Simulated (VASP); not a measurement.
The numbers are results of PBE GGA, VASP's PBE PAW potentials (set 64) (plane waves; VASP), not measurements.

A VASP calculation is set up with these files.

File KPOINTS:
```
Automatic mesh
0
Gamma
10 10 10
0 0 0
```

**INCAR**
```
LMAXMIX  =  6   ! l cut-off of mixed one-centre charges
LCHARG  =  .FALSE.
ALGO  =  Normal   ! blocked Davidson
ENCUT  =  400   ! plane-wave cut-off (eV)
EDIFF  =  1E-6
SIGMA  =  0.02   ! width (eV)
PREC  =  Accurate
NELM  =  100   ! most electronic steps
ISMEAR  =  1
LASPH  =  .TRUE.   ! aspherical one-centre terms
SYSTEM  =  Yb
GGA  =  PE
LREAL  =  .FALSE.   ! projection in real space or not
ISIF  =  2
LWAVE  =  .FALSE.
```

POSCAR:
```
Yb
1
    0.0000000000     2.7400000000     2.7400000000
    2.7400000000     0.0000000000     2.7400000000
    2.7400000000     2.7400000000     0.0000000000
Yb
1
Direct
  0.0000000000   0.0000000000   0.0000000000
```

POTCAR, in this order: Yb_2 (PBE.64 set). Program: vasp_std.

The 4f electrons are frozen in the core of the lanthanide potential, so the occupied 4f levels are missing from the bands. In divalent Yb this shell is full and carries no moment.

Question: Predict the energy per atom (σ→0), band gap (on the k-mesh).

Answer: 
* **energy per atom (σ→0)**: -1.462 eV/atom
* **band gap (on the k-mesh)**: none (metal, semimetal or under 0.01 eV)

OSZICAR:
```
...
DAV:   5    -0.144864667436E+01   -0.78667E-07   -0.78428E-07  1032   0.473E-03    0.751E+00
DAV:   6    -0.145717531685E+01   -0.85286E-02   -0.11635E-03   912   0.319E-01    0.451E+00
DAV:   7    -0.146207422132E+01   -0.48989E-02   -0.25280E-03   936   0.495E-01    0.519E-02
DAV:   8    -0.146208835630E+01   -0.14135E-04   -0.58713E-05   864   0.743E-02    0.151E-02
DAV:   9    -0.146209130438E+01   -0.29481E-05   -0.65167E-06  1040   0.254E-02    0.348E-03
DAV:  10    -0.146209026862E+01    0.10358E-05   -0.24880E-06   792   0.125E-02    0.287E-03
DAV:  11    -0.146209032960E+01   -0.60979E-07   -0.80920E-08   440   0.259E-03
   1 F= -.14620903E+01 E0= -.14621547E+01  d E =0.193253E-03
```

The compound is Yb in the fcc structure. The cell was not relaxed at this level. The run is one of a series of settings (SIGMA = 0.02 against the base run), some of them coarse on purpose.
